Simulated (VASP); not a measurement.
Computed with PBEsol GGA, VASP's PBE PAW potentials (set 64) (plane waves; VASP).

Gaps are without spin-orbit coupling.

```json
{
 "volume_per_atom": "9.74 Å^3/atom",
 "band gap (over mesh and band path)": "2.67 eV",
 "smallest direct gap (over mesh and band path)": "2.93 eV"
}
```

Problem. Which relaxed crystal gives these values?
A) BeBr2, Ibam (72)
B) ZnCdSe2, R3m (160)
C) Ga2O3, R-3c (167)
D) MgZnO2, P3m1 (156)

Solution. C, Ga2O3, R-3c (167)
